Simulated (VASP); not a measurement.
LaBi in VASP 6.6.1, single-point calculation

INCAR

```
NSW = 0
LCHARG = .FALSE.
GGA = PE
ISIF = 2
LASPH = .TRUE.
ENCUT = 350
LWAVE = .FALSE.
LREAL = .FALSE.
NELM = 64
PREC = Accurate
ISMEAR = -1
NBANDS = 20
IBRION = -1
SIGMA = 0.02
EDIFF = 1E-7
```

KPOINTS

```
KPOINTS created by Atomic Simulation Environment
0
Gamma
6 6 6
0 0 0
```

POSCAR

```
La Bi
 1.0000000000000000
     0.0000000000000000    3.6940207692000002    3.6940207692000002
     3.8606211058000000    0.0000000000000000    3.6940207692000002
     3.8606211058000000    3.6940207692000002    0.0000000000000000
 La  Bi
   1   1
Cartesian
  0.0000000000000000  0.0000000000000000  0.0000000000000000
  1.9303105529000000  1.8470103845999999  1.8470103845999999
```

The recommended PBE PAW datasets give the neutral cell 26 valence electrons.

Command

```
mpirun -np 1 vasp_std
```

Question: How does this run end, and what does it give?

Answer: It converged. Results: gap between bands v and c on the k mesh 1.21 eV; least direct gap on the k mesh 1.21 eV; pressure -1.3 GPa. Band v is the last that the valence electrons fill when counted band by band, and c is the next.

OSZICAR

```
N       E                     dE             d eps       ncg     rms          rms(c)
DAV:   1     0.261113667577E+03    0.26111E+03   -0.89971E+03  1200   0.120E+03
DAV:   2     0.222065779194E+02   -0.23891E+03   -0.23246E+03  1508   0.304E+02
DAV:   3    -0.781940924048E+01   -0.30026E+02   -0.29644E+02  1392   0.150E+02
DAV:   4    -0.100479224953E+02   -0.22285E+01   -0.22190E+01  2232   0.372E+01
DAV:   5    -0.101131297465E+02   -0.65207E-01   -0.65169E-01  1936   0.488E+00    0.309E+00
DAV:   6    -0.985517766828E+01    0.25795E+00   -0.58445E-01  2100   0.324E+00    0.175E+00
DAV:   7    -0.980881807469E+01    0.46360E-01   -0.34371E-01  2296   0.303E+00    0.641E-01
DAV:   8    -0.981680553555E+01   -0.79875E-02   -0.27032E-02  2296   0.143E+00    0.326E-01
DAV:   9    -0.981938078026E+01   -0.25752E-02   -0.64421E-03  1868   0.663E-01    0.922E-02
DAV:  10    -0.981947802597E+01   -0.97246E-04   -0.16029E-03  2288   0.256E-01    0.379E-02
DAV:  11    -0.981965689833E+01   -0.17887E-03   -0.44203E-04  1912   0.135E-01    0.172E-02
DAV:  12    -0.981965971120E+01   -0.28129E-05   -0.15342E-04  1828   0.955E-02    0.961E-03
DAV:  13    -0.981966370444E+01   -0.39932E-05   -0.17316E-05  2160   0.335E-02    0.179E-03
DAV:  14    -0.981966414198E+01   -0.43754E-06   -0.20600E-06  1940   0.632E-03    0.685E-04
DAV:  15    -0.981966413959E+01    0.23897E-08   -0.20300E-07  1540   0.368E-03
   1 F= -.98196641E+01 E0= -.98196641E+01  d E =-.149755E-10
```

On sound settings PBE gives a gap of 1.21 eV on its mesh and a pressure of -1.1 GPa for the intended cell.

The VASP run behind this (2 atoms in its input) needed 49 s on one MPI rank of Intel Xeon Platinum 8488C. The host was shared with other jobs, which can slow a run.
